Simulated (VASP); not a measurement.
OSZICAR of a VASP run on PbS (rock salt):

### OSZICAR
```
       N       E                     dE             d eps       ncg     rms          rms(c)
DAV:   1     0.157598211469E+03    0.15760E+03   -0.97794E+03   812   0.145E+03
DAV:   2     0.435539877521E+01   -0.15324E+03   -0.14936E+03   872   0.354E+02
DAV:   3    -0.840070730185E+01   -0.12756E+02   -0.12663E+02  1040   0.105E+02
DAV:   4    -0.874043990464E+01   -0.33973E+00   -0.33946E+00   932   0.208E+01
DAV:   5    -0.875235339838E+01   -0.11913E-01   -0.11913E-01  1126   0.364E+00    0.446E+00
DAV:   6    -0.816466910950E+01    0.58768E+00   -0.18641E+00  1176   0.962E+00    0.329E+00
DAV:   7    -0.817041818539E+01   -0.57491E-02   -0.17001E-01   846   0.230E+00    0.197E+00
DAV:   8    -0.817853971348E+01   -0.81215E-02   -0.23365E-02   890   0.186E+00    0.412E-01
DAV:   9    -0.817799303091E+01    0.54668E-03   -0.43086E-03  1208   0.630E-01    0.126E-01
DAV:  10    -0.817852132031E+01   -0.52829E-03   -0.86944E-04   878   0.182E-01    0.952E-02
DAV:  11    -0.817854567081E+01   -0.24350E-04   -0.13068E-04   950   0.133E-01    0.192E-02
DAV:  12    -0.817855077575E+01   -0.51049E-05   -0.12913E-05   962   0.313E-02    0.780E-03
DAV:  13    -0.817855085692E+01   -0.81175E-07   -0.64839E-07   986   0.100E-02
   1 F= -.81785509E+01 E0= -.81785509E+01  d E =-.102005E-10
```

Task: Which electronic solver shows in the log?

Result: It is blocked Davidson (ALGO = Normal, or the opening steps of other solvers). The INCAR had ALGO = Normal.

Task: Can the final energy be trusted as converged?

Result: The run converged. It stopped with EDIFF = 1E-7, NELM = 100 (revPBE GGA, plane waves, VASP's PBE PAW potentials (set 64)).

The compound is PbS in the rock salt structure. This cell is one point of a volume scan, at 1.03 of the reference volume.
